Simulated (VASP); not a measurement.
**LaScN2 (ordered alloy on wurtzite lattice): one PBE single-point calculation in two programs**

```
CELL_PARAMETERS angstrom
3.81986 0.00000 0.00000
-1.90993 3.30810 0.00000
0.00000 0.00000 5.71957
ATOMIC_POSITIONS crystal
Sc 0.33333 0.66667 0.99611
La 0.66667 0.33333 0.47649
N 0.33333 0.66667 0.35227
N 0.66667 0.33333 0.92513
```

The two codes use different PAW datasets and cutoffs. VASP's cell holds 32 valence electrons and the unnamed code's 32. The unnamed code's stress includes a Pulay correction; VASP's doesn't. The unnamed code solved a whole band path, VASP its corner points and band edges.

Cutoffs: 520 eV in VASP, 420 eV in the unnamed code. k meshes: 12×12×4 and 12×12×4.

```
                                VASP    unnamed
gap between bands v and c    2.00 eV    1.99 eV
         least direct gap    2.33 eV    2.31 eV
                 pressure    0.9 GPa    0.8 GPa
            largest force  0.12 eV/Å  0.07 eV/Å
```

Band v is the last that the valence electrons fill when counted band by band, and c is the next. Levels in eV from the top of v, the unnamed code:

```
point    v−1      v     c   c+1
    Γ  -1.02  -0.32  1.99  3.50
    M  -0.20   0.00  2.46  3.10
    K  -0.68  -0.05  2.49  2.53
    A  -1.13  -1.13  2.83  3.99
    L  -0.23  -0.04  3.28  3.45
    H  -0.45  -0.27  2.87  3.04
```

VASP:

| point | v−1 | v | c | c+1 |
| --- | --- | --- | --- | --- |
| Γ | -1.02 | -0.32 | 2.00 | 3.50 |
| M | -0.20 | 0.00 | 2.45 | 3.11 |
| K | -0.69 | -0.05 | 2.48 | 2.53 |
| A | -1.13 | -1.13 | 2.86 | 4.02 |
| L | -0.24 | -0.05 | 3.29 | 3.46 |
| H | -0.45 | -0.27 | 2.86 | 3.04 |

Forces (eV/Å), VASP:

| atom | Fx | Fy | Fz |
| --- | --- | --- | --- |
| Sc | 0.000 | 0.000 | -0.118 |
| La | 0.000 | 0.000 | 0.041 |
| N | 0.000 | 0.000 | 0.122 |
| N | 0.000 | 0.000 | -0.045 |

unnamed code:

```
atom     Fx     Fy      Fz
  Sc  0.000  0.000  -0.070
  La  0.000  0.000   0.042
   N  0.000  0.000   0.051
   N  0.000  0.000  -0.023
```

Timing: the PBE single point behind this (4 atoms in its input) took 71 s (wall time) on one MPI rank of Intel Xeon 6975P-C. Command: `mpirun -np 1 vasp_std`. The host was shared with other jobs.
